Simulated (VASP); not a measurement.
# Cs2AgBiBr5Cl (a cell with a defect) in VASP: notebook, part 2 of 2

VASP 6.6.1. Earlier steps stand in the parts before.

## (3) Single point, PBE

The input, INCAR:

```
SYSTEM = Cs2AgBiBr5Cl
ALGO = Fast
EDIFF = 1E-7
ENCUT = 520
GGA = PE
ISIF = 2
ISMEAR = -1
LASPH = .True.
LCHARG = .False.
LREAL = .False.
LWAVE = .False.
NBANDS = 54
NELM = 100
PREC = Accurate
SIGMA = 0.05
```

The input, KPOINTS:

```
k-points
0
Gamma
  3 3 3
  0 0 0
```

The input, POSCAR:

```
Cs2AgBiBr5Cl
1.0
    0.0236180000      5.4692400000      5.3668730000
    5.6660730000     -0.0379070000      5.4283980000
    5.7054530000      5.5701450000     -0.0772880000
Bi Ag Cs Br Cl
1 1 2 5 1
Direct
    0.9929436478      1.0100868361      0.0043579199
    0.4778469552      0.4812169079      0.4645200095
    0.2535546900      0.2517468664      0.2666132598
    0.7862595122      0.7067461534      0.7417756005
    0.1813152211      0.7272117656      0.3127220129
    0.2288046246      0.8145806674      0.7437820567
    0.7478909491      0.2832341261      0.7098295397
    0.2613401965      0.2357194312      0.7559198477
    0.7344973787      0.7176233773      0.2434201454
    0.7618740397      0.2492370873      0.3029877781
```

Potentials or basis: VASP PAW PBE potentials, release 64 (Bi_d, Ag, Cs_sv, Br, Cl).

Run with:

```bash
> cat potpaw_PBE.64/Bi_d/POTCAR potpaw_PBE.64/Ag/POTCAR potpaw_PBE.64/Cs_sv/POTCAR potpaw_PBE.64/Br/POTCAR potpaw_PBE.64/Cl/POTCAR > POTCAR
> mpirun -np 1 vasp_std > vasp.out
```

OUTCAR:

```text
SYSTEM = Cs2AgBiBr5Cl
   EDIFF = 1E-7
   ENCUT = 520
   GGA = PE
   ISIF = 2
   ISMEAR = -1
   LASPH = .True.
   LREAL = .False.
   NELM = 100
   PREC = Accurate

 ion  position               nearest neighbor table
   1  0.993  0.010  0.004-   6 2.60   8 2.69   5 2.82   7 3.00   9 3.01  10 3.08
   2  0.478  0.481  0.465-  10 2.34   5 2.54   8 2.57   9 2.68   7 2.89
   3  0.254  0.252  0.267-
   4  0.786  0.707  0.742-
   5  0.181  0.727  0.313-   2 2.54   1 2.82
   6  0.229  0.815  0.744-   1 2.60
   7  0.748  0.283  0.710-   2 2.89   1 3.00
   8  0.261  0.236  0.756-   2 2.57   1 2.69
   9  0.734  0.718  0.243-   2 2.68   1 3.01
  10  0.762  0.249  0.303-   2 2.34   1 3.08

  LATTYP: Found a triclinic cell.
 ALAT       =    13.7522650154
 B/A-ratio  =     0.5714717907
 C/A-ratio  =     0.8251799831
 COS(alpha) =     0.0099451986
 COS(beta)  =     0.4228066253
 COS(gamma) =     0.8665126790

  Lattice vectors:

[... 190 lines left out ...]
 Fermi energy:         2.3688895649

 k-point     1 :       0.0000    0.0000    0.0000
  band No.  band energies     occupation
      1     -21.5978      2.00000
      2     -21.5823      2.00000
      3     -21.5530      2.00000
      4     -21.5502      2.00000
      5     -21.5314      2.00000
      6     -19.1515      2.00000
[... 787 lines left out ...]
     53       7.7671      0.00000
     54       7.9472      0.00000

------------------------ aborting loop because EDIFF is reached ----------------------------------------

  FORCE on cell =-STRESS in cart. coord.  units (eV):
  Direction    XX          YY          ZZ          XY          YZ          ZX
  --------------------------------------------------------------------------------------
  -------------------------------------------------------------------------------------
  Total        9.3359361      5.6403867      9.5276669     -1.4922337     -0.0014794     -0.6136885
  in kB       43.7855944     26.4534463     44.6848130     -6.9985846     -0.0069382     -2.8782027
  external PRESSURE =      38.3079512 kB  Pullay stress =       0.0000000 kB

 VOLUME and BASIS-vectors are now :
 -----------------------------------------------------------------------------
  energy-cutoff  :      520.00
  volume of cell :      341.62
      direct lattice vectors                 reciprocal lattice vectors
     0.023618000  5.469240000  5.366873000    -0.088503185  0.091943766  0.093020227
     5.666073000 -0.037907000  5.428398000     0.088745952 -0.089639647  0.090958877
     5.705453000  5.570145000 -0.077288000     0.087503871  0.088640333 -0.090716125

 POSITION                                       TOTAL-FORCE (eV/Angst)
 -----------------------------------------------------------------------------------
      0.10547      5.45454      5.38342         1.261881     -0.867241     -1.173823
      5.38819      5.18266      5.14088         0.947493      0.175924      0.425855
      2.95355      2.86228      2.70677        -0.140890     -0.135427      0.012510
      8.25521      8.40525      7.99892         0.602828     -0.078689     -0.300020
      5.90894      2.70600      4.89652        -0.209862     -0.370884      0.417117
      8.86449      5.36348      5.59235        -1.395535      0.239568     -0.229242
      5.67239      8.03351      5.49648         0.465142      0.835610     -0.207451
      5.65464      5.63098      2.62374         0.366770      0.384627      0.219353
      5.47228      5.34582      7.81869         0.305179     -0.277989      0.889202
      3.15887      5.84511      5.41842        -2.203006      0.094501     -0.053500
 -----------------------------------------------------------------------------------
    total drift:                               -0.000315      0.000275      0.000227

  FREE ENERGIE OF THE ION-ELECTRON SYSTEM (eV)
  ---------------------------------------------------
  free  energy   TOTEN  =       -28.7801266229 eV

  energy  without entropy=      -28.7801265983  energy(sigma->0) =      -28.78012661
```

OSZICAR:

```text
N       E                     dE             d eps       ncg     rms          rms(c)
DAV:   1     0.723062630083E+03    0.72306E+03   -0.37118E+04  1512   0.141E+03
DAV:   2     0.509193446063E+02   -0.67214E+03   -0.65039E+03  1832   0.306E+02
DAV:   3    -0.277844534452E+02   -0.78704E+02   -0.78198E+02  1798   0.121E+02
DAV:   4    -0.303481696318E+02   -0.25637E+01   -0.25552E+01  1784   0.265E+01
DAV:   5    -0.304415299818E+02   -0.93360E-01   -0.93304E-01  2122   0.462E+00    0.112E+01
RMM:   6    -0.288679198396E+02    0.15736E+01   -0.29582E+00  1727   0.551E+00    0.764E+00
RMM:   7    -0.287879860294E+02    0.79934E-01   -0.20204E+00  1820   0.362E+00    0.283E+00
RMM:   8    -0.287714119167E+02    0.16574E-01   -0.15262E-01  2258   0.208E+00    0.120E+00
RMM:   9    -0.287788323781E+02   -0.74205E-02   -0.57496E-02  2196   0.104E+00    0.251E-01
RMM:  10    -0.287798194281E+02   -0.98705E-03   -0.22913E-02  2369   0.598E-01    0.162E-01
RMM:  11    -0.287801775590E+02   -0.35813E-03   -0.35891E-03  1829   0.273E-01    0.119E-01
RMM:  12    -0.287801249919E+02    0.52567E-04   -0.12747E-03  2136   0.162E-01    0.313E-02
RMM:  13    -0.287801253185E+02   -0.32661E-06   -0.22821E-04  2558   0.698E-02    0.261E-02
RMM:  14    -0.287801253654E+02   -0.46898E-07   -0.56814E-05  2033   0.328E-02    0.988E-03
RMM:  15    -0.287801260598E+02   -0.69442E-06   -0.23684E-05  2286   0.191E-02    0.557E-03
RMM:  16    -0.287801267696E+02   -0.70984E-06   -0.54400E-06  2541   0.940E-03    0.381E-03
RMM:  17    -0.287801265726E+02    0.19707E-06   -0.12186E-06  1766   0.414E-03    0.109E-03
RMM:  18    -0.287801266229E+02   -0.50386E-07   -0.20938E-07  1251   0.228E-03
   1 F= -.28780127E+02 E0= -.28780127E+02  d E =-.246933E-07
```

Wall time 4 min (1 thread of Intel Xeon 6975P-C (Granite Rapids), shared host); peak memory 0.67 GiB.

What came out:

| Quantity | Value |
| --- | --- |
| Free energy | -28.7801 eV |
| Pressure | 3.8 GPa |
| Largest force | 2.206 eV/Å |
| Band gap on the k mesh | 1.65 eV, indirect (least direct gap 2.16 eV) |

Forces in eV/Å, atoms in the order of the input:
```
Bi   1.262 -0.867 -1.174
Ag   0.947  0.176  0.426
Cs  -0.141 -0.135  0.013
Cs   0.603 -0.079 -0.300
Br  -0.210 -0.371  0.417
Br  -1.396  0.240 -0.229
Br   0.465  0.836 -0.207
Br   0.367  0.385  0.219
Br   0.305 -0.278  0.889
Cl  -2.203  0.095 -0.053
```

Stress tensor (GPa, compression positive):
```
 4.38 -0.70 -0.29
-0.70  2.65  0.00
-0.29  0.00  4.47
```

Caveat: spin-orbit coupling is left out, which as a rule narrows the gap of such compounds by several tenths of an eV.

## (4) Single point, PBE

The input, INCAR:

```
SYSTEM = Cs2AgBiBr5Cl
  PREC = Accurate
  ENCUT = 520
  EDIFF = 1E-6
  ISMEAR = -1
  SIGMA = 0.05
  LREAL = .False.
  LASPH = .True.
  NELM = 100
  ALGO = Fast
  ISIF = 2
  LWAVE = .False.
  LCHARG = .False.
  GGA = PE
  NBANDS = 54
```

The input, KPOINTS:

```
regular mesh
0
Gamma
  3 3 3
  0 0 0
```

The input, POSCAR:

```
Cs2AgBiBr5Cl
1.0
    0.0236180000      5.4692400000      5.3668730000
    5.6660730000     -0.0379070000      5.4283980000
    5.7054530000      5.5701450000     -0.0772880000
Bi Ag Cs Br Cl
1 1 2 5 1
Direct
    0.9848810535      1.0212080855      0.0115989946
    0.4647125598      0.4824324498      0.4496769916
    0.2623857603      0.2509245277      0.2681820851
    0.7899315073      0.6942296510      0.7449400628
    0.1505987479      0.7355793963      0.3296899653
    0.2327739940      0.8253601742      0.7321832895
    0.7538990728      0.2903479300      0.7104427720
    0.2840923638      0.2338237344      0.7517716750
    0.7290654733      0.7018102812      0.2424998763
    0.8102002355      0.2107091963      0.2856607535
```

Run with:

```bash
> cat potpaw_PBE.64/Bi_d/POTCAR potpaw_PBE.64/Ag/POTCAR potpaw_PBE.64/Cs_sv/POTCAR potpaw_PBE.64/Br/POTCAR potpaw_PBE.64/Cl/POTCAR > POTCAR
> mpirun -np 1 vasp_std > vasp.out
```

Run time: 3.6 min. Hardware: 1 thread of Intel Xeon 6975P-C (Granite Rapids), shared host; peak memory 0.68 GiB.

It converged, with:

- Free energy: -28.6684 eV
- Pressure: 3.6 GPa
- Largest force: 1.253 eV/Å
- Band gap on the k mesh: 1.82 eV, indirect (least direct gap 2.19 eV)

Forces in eV/Å, atoms in the order of the input:
```
Bi  -0.304 -1.049 -0.614
Ag  -0.236  0.537  1.094
Cs  -0.153 -0.197  0.011
Cs   1.069  0.002 -0.574
Br  -0.804 -0.147  0.682
Br  -0.844  0.347 -0.332
Br   0.321  0.572 -0.286
Br   0.434  0.580 -0.814
Br   0.260 -0.291  0.945
Cl   0.257 -0.354 -0.112
```

Stress tensor (GPa, compression positive):
```
 3.91 -0.54 -0.37
-0.54  2.96 -0.52
-0.37 -0.52  3.87
```

Levels at points of the mesh, in eV from the valence-band top:
```csv
k point,band 39,band 40,band 41,band 42,band 43,band 44,band 45,band 46,band 47,band 48
"(0.00, 0.00, 0.00)",-0.97,-0.80,-0.75,-0.56,-0.11,2.17,2.45,3.30,4.06,4.87
```

Caveat: spin-orbit coupling is left out, which as a rule narrows the gap of such compounds by several tenths of an eV. Expect the measured gap to be larger: semilocal functionals such as PBE lack the derivative discontinuity.
